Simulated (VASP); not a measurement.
Computed with PBE GGA, VASP's PBE PAW potentials (set 64) (plane waves; VASP).

The input files of a VASP run:

### INCAR
```
SYSTEM = Sc
PREC = Accurate; ENCUT = 300; LREAL = .False.
LASPH = .True.
EDIFF = 1E-6; NELM = 100; ALGO = Normal
LMAXMIX = 4
ISMEAR = -1; SIGMA = 0.1
GGA = PE
ISIF = 2
LWAVE = .False.; LCHARG = .False.
```

File KPOINTS:
```
K-points
0
G
  11 11 6
```

File POSCAR:
```
Sc
1
    1.6550000000    -2.8665440000     0.0000000000
    1.6550000000     2.8665440000     0.0000000000
    0.0000000000     0.0000000000     5.2700000000
Sc
2
Direct
  0.3417270000   0.6785540000   0.2501980000
  0.6582730000   0.3214460000   0.7498020000
```

POTCAR, in this order: Sc_sv (PBE.64 set). Program: vasp_std.

Output of the run:

File OSZICAR:
```
       N       E                     dE             d eps       ncg     rms          rms(c)
DAV:   1     0.278403258425E+03    0.27840E+03   -0.92194E+03 11528   0.104E+03
DAV:   2    -0.395226766919E+00   -0.27880E+03   -0.27582E+03 14490   0.624E+02
DAV:   3    -0.137876015626E+02   -0.13392E+02   -0.12909E+02 17921   0.133E+02
DAV:   4    -0.139712869566E+02   -0.18369E+00   -0.18230E+00 16568   0.153E+01
DAV:   5    -0.139747895864E+02   -0.35026E-02   -0.35001E-02 18206   0.186E+00    0.740E+00
DAV:   6    -0.127281720105E+02    0.12466E+01   -0.29268E+00 13650   0.218E+01    0.222E+00
DAV:   7    -0.125682254583E+02    0.15995E+00   -0.71300E-01 14063   0.965E+00    0.894E-01
DAV:   8    -0.125575079344E+02    0.10718E-01   -0.33016E-02 15015   0.265E+00    0.258E-01
DAV:   9    -0.125556888547E+02    0.18191E-02   -0.99128E-03 14287   0.118E+00    0.218E-02
DAV:  10    -0.125557074637E+02   -0.18609E-04   -0.12150E-04 18094   0.164E-01    0.858E-03
DAV:  11    -0.125557028419E+02    0.46218E-05   -0.32185E-06 11619   0.234E-02    0.224E-03
DAV:  12    -0.125557048744E+02   -0.20325E-05   -0.57055E-07  9247   0.124E-02    0.104E-03
DAV:  13    -0.125557047136E+02    0.16081E-06   -0.11332E-07  7609   0.660E-03
   1 F= -.12555705E+02 E0= -.12491008E+02  d E =-.129393E+00
```

**OUTCAR**
```
------------------------ aborting loop because EDIFF is reached ----------------------------------------
  FORCE on cell =-STRESS in cart. coord.  units (eV):
  Direction    XX          YY          ZZ          XY          YZ          ZX
  --------------------------------------------------------------------------------------
  Total       -0.1472300     -0.2089104     -0.5559678      0.1114605      0.0002459      0.0008331
  in kB       -4.7174744     -6.6938120    -17.8140640      3.5713663      0.0078779      0.0266951
  external PRESSURE =      -9.7417835 kB  Pullay stress =       0.0000000 kB
  volume of cell :       50.00
      direct lattice vectors                 reciprocal lattice vectors
     1.655000000 -2.866544000  0.000000000     0.302114804 -0.174426068  0.000000000
     1.655000000  2.866544000  0.000000000     0.302114804  0.174426068  0.000000000
     0.000000000  0.000000000  5.270000000     0.000000000  0.000000000  0.189753321
 POSITION                                       TOTAL-FORCE (eV/Angst)
 -----------------------------------------------------------------------------------
      1.68857      0.96553      1.31854        -0.093782     -0.029947     -0.007395
      1.62143     -0.96553      3.95146         0.093782      0.029947      0.007395
 -----------------------------------------------------------------------------------
    total drift:                                0.000000     -0.000000     -0.000000
  FREE ENERGIE OF THE ION-ELECTRON SYSTEM (eV)
  ---------------------------------------------------
  free  energy   TOTEN  =       -12.5557047136 eV

  energy  without entropy=      -12.4263115471  energy(sigma->0) =      -12.49100813
```
(Selected blocks of OUTCAR.)

At this cut-off the stress carries a Pulay error, which pulls relaxed volumes low.

The structure is a typed Sc crystal (P6_3/mmc). The cell was not relaxed at this level, atoms are displaced from their ideal sites.
